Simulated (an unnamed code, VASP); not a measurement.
# SnO2 in two plane-wave programs, part 3 of 3

Wanted: the spread between two codes on one cell, functional and k mesh. The cell is taken from a series of runs on this material, whose earlier steps may have relaxed, scaled, displaced or heated it; both programs get it as it stands.

VASP 6.6.1 and the unnamed code.

So far: Set-up; the unnamed code: zone-centre phonons, PBE; VASP: zone-centre phonons, PBE.

## (3) VASP: zone-centre phonons, PBE (continued)

Level of this step: PBE; plane waves and PAW (Sn_d, O) (VASP).

Numbers of over 12 decimals in the logs are rounded to 6 here.

From OUTCAR (step 3):

```text
ion  position               nearest neighbor table
   1  0.222  0.444  0.348-   3 2.12   2 2.12   2 2.12   3 2.12   2 2.12   3 2.12
   2  0.889  0.778  0.384-   1 2.12   1 2.12   1 2.12
   3  0.556  0.111  0.313-   1 2.12   1 2.12   1 2.12

  LATTYP: Found a hexagonal cell.
 ALAT       =     3.2275490964
 C/A-ratio  =     8.8921962588

 Subroutine GETGRP returns: Found 12 space group operations
 (whereof  2 operations were pure point group operations)

The static configuration has the point symmetry C_1h.
 The point group associated with its full space group is D_3d.

 Found     12 irreducible k-points:

   k-points           NKPTS =     12   k-points in BZ     NKDIM =     12   number of bands    NBANDS=     19

   dimension x,y,z NGX =    28 NGY =   28 NGZ =  240
   dimension x,y,z NGXF=    56 NGYF=   56 NGZF=  480

   ENCUT  =  600.0 eV  44.10 Ry    6.64 a.u.   6.45  6.45 57.32*2*pi/ulx,y,z

   NELECT =      26.0000    total number of electrons

 k-points in reciprocal lattice and weights: Automatic mesh
   0.00000000  0.00000000  0.00000000       0.012
   0.11111111  0.00000000  0.00000000       0.074
   0.22222222  0.00000000  0.00000000       0.074
   0.33333333  0.00000000  0.00000000       0.074
   0.44444444  0.00000000  0.00000000       0.074
   0.11111111  0.11111111  0.00000000       0.074
   0.22222222  0.11111111  0.00000000       0.148
   0.33333333  0.11111111  0.00000000       0.148
   0.44444444  0.11111111  0.00000000       0.074
   0.22222222  0.22222222  0.00000000       0.074
   0.33333333  0.22222222  0.00000000       0.148
   0.33333333  0.33333333  0.00000000       0.025

 average (electrostatic) potential at core
       1-111.4992       2 -79.7455       3 -79.7455

  Total        0.1553982      0.1553982      0.0139678      0.0000000     -0.0000000      0.0000000
  in kB        0.9616085      0.9616085      0.0864335      0.0000000     -0.0000000      0.0000000
  external PRESSURE =       0.6698835 kB  Pullay stress =       0.0000000 kB

  energy-cutoff  :      600.00
  volume of cell :      258.92
      direct lattice vectors                 reciprocal lattice vectors
     3.227549096  0.000000000  0.000000000     0.309832622  0.178881948  0.000000000
    -1.613774548  2.795139509  0.000000000     0.000000000  0.357763896  0.000000000
     0.000000000  0.000000000 28.700000000     0.000000000  0.000000000  0.034843206

 POSITION                                       TOTAL-FORCE (eV/Angst)
 -----------------------------------------------------------------------------------
     -0.00000      1.24228     10.00000         0.000000     -0.000000      0.000000
      1.61377      2.17400     11.01166        -0.000000      0.000000      0.048673
      1.61377      0.31057      8.98834         0.000000     -0.000000     -0.048673
 -----------------------------------------------------------------------------------
    total drift:                                0.000000     -0.000007      0.000155

 MACROSCOPIC STATIC DIELECTRIC TENSOR (including local field effects in DFT)
 ------------------------------------------------------
           1.567836     0.000000     0.000000
          -0.000000     1.567836     0.000000
          -0.000000    -0.000000     1.116122
 ------------------------------------------------------

 PIEZOELECTRIC TENSOR (including local field effects)  for field in x, y, z        (C/m^2)
          XX          YY          ZZ          XY          YZ          ZX
  --------------------------------------------------------------------------------
  x     0.00000     0.00000     0.00000     0.00000     0.00000     0.00000
  y     0.00000     0.00000     0.00000     0.00000     0.00000     0.00000
  z     0.00000     0.00000     0.00000     0.00000     0.00000     0.00000

 BORN EFFECTIVE CHARGES (including local field effects) (in |e|, cummulative output)
 ---------------------------------------------------------------------------------
 ion    1
    1     4.46792     0.00000     0.00000
    2     0.00000     4.46792     0.00000
    3     0.00000    -0.00000     0.82777
 ion    2
    1    -2.23396     0.00000     0.00000
    2     0.00000    -2.23396     0.00000
    3     0.00000    -0.00000    -0.41388
 ion    3
    1    -2.23396     0.00000    -0.00000
    2     0.00000    -2.23396     0.00000
    3    -0.00000    -0.00000    -0.41388

 Eigenvectors and eigenvalues of the dynamical matrix
 ----------------------------------------------------

   1 f  =   15.644197 THz    98.295390 2PiTHz  521.834249 cm-1    64.699172 meV
             X         Y         Z           dx          dy          dz
     -0.000000  1.242284 10.000000     0.000000   -0.000000   -0.460832
      1.613775  2.173997 11.011663     0.000000   -0.000000    0.627548
      1.613775  0.310571  8.988337    -0.000000    0.000000    0.627548

   2 f  =   14.217905 THz    89.333731 2PiTHz  474.258256 cm-1    58.800503 meV
             X         Y         Z           dx          dy          dz
     -0.000000  1.242284 10.000000     0.000000   -0.000000    0.000000
      1.613775  2.173997 11.011663     0.000000   -0.000000    0.707107
      1.613775  0.310571  8.988337    -0.000000    0.000000   -0.707107

   3 f  =   12.982537 THz    81.571684 2PiTHz  433.050812 cm-1    53.691434 meV
             X         Y         Z           dx          dy          dz
     -0.000000  1.242284 10.000000     0.000000    0.000000    0.000000
      1.613775  2.173997 11.011663     0.000004    0.707107    0.000000
      1.613775  0.310571  8.988337    -0.000004   -0.707107   -0.000000

   4 f  =   12.982537 THz    81.571684 2PiTHz  433.050812 cm-1    53.691434 meV
             X         Y         Z           dx          dy          dz
     -0.000000  1.242284 10.000000     0.000000    0.000000    0.000000
      1.613775  2.173997 11.011663     0.707107   -0.000004   -0.000000
      1.613775  0.310571  8.988337    -0.707107    0.000004    0.000000

   5 f  =   11.572047 THz    72.709313 2PiTHz  386.001927 cm-1    47.858118 meV
             X         Y         Z           dx          dy          dz
     -0.000000  1.242284 10.000000     0.000001   -0.461304   -0.000000
      1.613775  2.173997 11.011663    -0.000001    0.627375   -0.000000
      1.613775  0.310571  8.988337    -0.000001    0.627375   -0.000000

   6 f  =   11.572047 THz    72.709313 2PiTHz  386.001927 cm-1    47.858118 meV
             X         Y         Z           dx          dy          dz
     -0.000000  1.242284 10.000000     0.461304    0.000001    0.000000
      1.613775  2.173997 11.011663    -0.627375   -0.000001    0.000000
      1.613775  0.310571  8.988337    -0.627375   -0.000001    0.000000

   7 f/i=    0.000723 THz     0.004544 2PiTHz    0.024124 cm-1     0.002991 meV
             X         Y         Z           dx          dy          dz
     -0.000000  1.242284 10.000000    -0.000000   -0.000000    0.887487
      1.613775  2.173997 11.011663    -0.000000   -0.000000    0.325857
      1.613775  0.310571  8.988337    -0.000000   -0.000000    0.325857

   8 f/i=    0.006688 THz     0.042019 2PiTHz    0.223073 cm-1     0.027657 meV
             X         Y         Z           dx          dy          dz
     -0.000000  1.242284 10.000000     0.093640    0.882287    0.000000
      1.613775  2.173997 11.011663     0.034426    0.324369    0.000000
      1.613775  0.310571  8.988337     0.034426    0.324369    0.000000

   9 f/i=    0.006688 THz     0.042019 2PiTHz    0.223073 cm-1     0.027657 meV
             X         Y         Z           dx          dy          dz
     -0.000000  1.242284 10.000000    -0.882287    0.093640   -0.000000
      1.613775  2.173997 11.011663    -0.324369    0.034426   -0.000000
      1.613775  0.310571  8.988337    -0.324369    0.034426   -0.000000

 MACROSCOPIC STATIC DIELECTRIC TENSOR IONIC CONTRIBUTION
 ------------------------------------------------------
           1.008895     0.000000    -0.000000
           0.000000     1.008895     0.000000
          -0.000000     0.000000     0.018971
 ------------------------------------------------------

 ELASTIC MODULI CONTR FROM IONIC RELAXATION (kBar)
 Direction    XX          YY          ZZ          XY          YZ          ZX
 --------------------------------------------------------------------------------
 XX         -89.5375    -88.9129   -121.1612     -0.0000     -6.7850     -0.0000
 YY         -88.9129    -89.5375   -121.1612     -0.0000      6.7850     -0.0000
 ZZ        -121.1612   -121.1612   -164.5281     -0.0000      0.0000     -0.0000
 XY          -0.0000     -0.0000     -0.0000     -0.3123      0.0000     -6.4334
 YZ          -6.7850      6.7850      0.0000      0.0000   -147.4034      0.0000
 ZX          -0.0000     -0.0000     -0.0000     -6.4334      0.0000   -132.5212
 --------------------------------------------------------------------------------

 PIEZOELECTRIC TENSOR IONIC CONTR  for field in x, y, z        (C/m^2)
          XX          YY          ZZ          XY          YZ          ZX
  --------------------------------------------------------------------------------
  x    -0.00000    -0.00000    -0.00000    -0.00000    -0.00000    -0.00000
  y     0.00000     0.00000     0.00000     0.00000    -0.00000     0.00000
  z    -0.00000    -0.00000    -0.00000     0.00000    -0.00000     0.00000
```

The gap is read on the k-mesh alone, so it is an upper bound where the band edges lie off the mesh. Energies printed during the response cycles are not total energies of the cell.

## (4) Side by side

Known differences besides the potentials themselves: fixed occupations in the unnamed code, narrow Gaussian smearing in VASP; the unnamed code cuts the interaction across the vacuum, VASP repeats the sheet without a dipole correction; VASP's response is taken on the typed mesh, the unnamed code refines its own for the field response alone; the cutoff is 420 eV in the unnamed code and 600 eV in VASP. Total energies have different zeros and are not compared.

Both answers:

| quantity | unnamed code | VASP | difference |
| --- | --- | --- | --- |
| optical mode 1 to 2 (cm⁻¹) | 379.8 | 386.0 | -1.61 % |
| optical mode 3 to 4 (cm⁻¹) | 429.6 | 433.1 | -0.81 % |
| optical mode 5 (cm⁻¹) | 474.3 | 474.3 | +0.02 % |
| optical mode 6 (cm⁻¹) | 524.2 | 521.8 | +0.46 % |

Not compared: the dielectric constant (it scales with the vacuum, whose height the programs need not share). Modes are paired by rising frequency, not by their patterns, so a pair may set unlike modes beside each other; they are those without the splitting of longitudinal modes. Where the cell holds vacuum, a pressure given here is an average over it and none of the material.

## (5) Results

| Property | Result |
| --- | --- |
| r.m.s. difference of the optical zone-centre modes, each program's sorted by frequency (zone-centre phonons, PBE) | 4.2 cm⁻¹ |
| difference in optical mode 1 to 2 (zone-centre phonons, PBE) | -1.6 % |

The r.m.s. difference of the optical zone-centre modes, each program's sorted by frequency is 4.2 cm⁻¹ (zone-centre phonons, PBE). Among the rows given in per cent, the largest difference of the zone-centre phonons, PBE pair is in optical mode 1 to 2, -1.6 %. How closely two codes agree says nothing of how well the functional describes the real material.

Measured cost of the runs behind these results (PBE, SnO2, 3 atoms, k-mesh 9×9×1), on shared hosts:

| program | run | cutoff | hardware | wall time |
| --- | --- | --- | --- | --- |
| VASP | DFPT phonons and dielectric response | 600 eV | 2 MPI ranks of Intel Xeon Platinum 8559C (Emerald Rapids) | not given |
| unnamed code | DFPT phonons and Raman tensors | 420 eV | 4 threads of Arm Neoverse V1 | 5.6 min |

[Lines on the potential files, build, host, timing and source positions are cut from VASP's logs without a mark.]

[Logs are printed without paths, hosts, clocks, repeated set-up lines and the standing remarks that a program may print on its own settings, such as how far it seeks lower states.]

[Hosts, paths, dates, database ids (printed as entryN), source tags and the programs' standing remarks are cut or masked in the printed files.]

[VASP runs that did not converge can be left out without a line of their own.]
